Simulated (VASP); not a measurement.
Consider the following.

```xyz
3
Lattice="1.8538 -3.2109 0.0000 1.8538 3.2109 0.0000 0.0000 0.0000 6.2136" Properties=species:S:1:pos:R:3 pbc="T T T"
Sn     0.0000     0.0000     0.0000
S      1.8538     1.0703     1.4721
S      1.8538    -1.0703     4.7415
```

Computed with SCAN meta-GGA, VASP's PBE PAW potentials (set 64) (plane waves; VASP 6.6.1). Settings: 520 eV cut-off, 7×7×4 Γ-centred mesh, Gaussian smearing of 0.050 eV, potentials Sn_d S.

Problem. The ions and cell shape at fixed volume are relaxed. Predict the relaxed structure.

Solution. 
```xyz
3
Lattice="1.8352 -3.1786 0.0000 1.8352 3.1786 0.0000 0.0000 0.0000 6.3404" Properties=species:S:1:pos:R:3 pbc="T T T"
Sn     0.0000     0.0000     6.3404
S      1.8352     1.0595     1.4611
S      1.8352    -1.0595     4.8793
```
Space group P-3m1 (164), at a tolerance of 0.03 Å.

Problem. How much energy does the relaxation gain?

Solution. The energy (σ→0) changes by -4.6 meV/atom, in 8 ionic steps.

| step | E(σ→0) (eV) | max force (eV/Å) | pressure (GPa) | volume (Å³) |
|---|---|---|---|---|
| 1 | -56.4201 | 0.273 | -2.19 | 73.97 |
| 2 | -56.4264 | 0.143 | -1.65 | 73.97 |
| 3 | -56.4291 | 0.041 | -1.21 | 73.97 |
| 4 | -56.4290 | 0.150 | -0.28 | 73.97 |
| 5 | -56.4299 | 0.043 | -0.80 | 73.97 |
| 6 | -56.4331 | 0.015 | -0.49 | 73.97 |
| 7 | -56.4338 | 0.001 | -0.33 | 73.97 |
| 8 | -56.4338 | 0.004 | -0.27 | 73.97 |

The compound is SnS2 in the 1T layered structure. This cell is one point of a volume scan, at 1.03 of the reference volume. Symmetry was kept, so distortions that lower it aren't found.
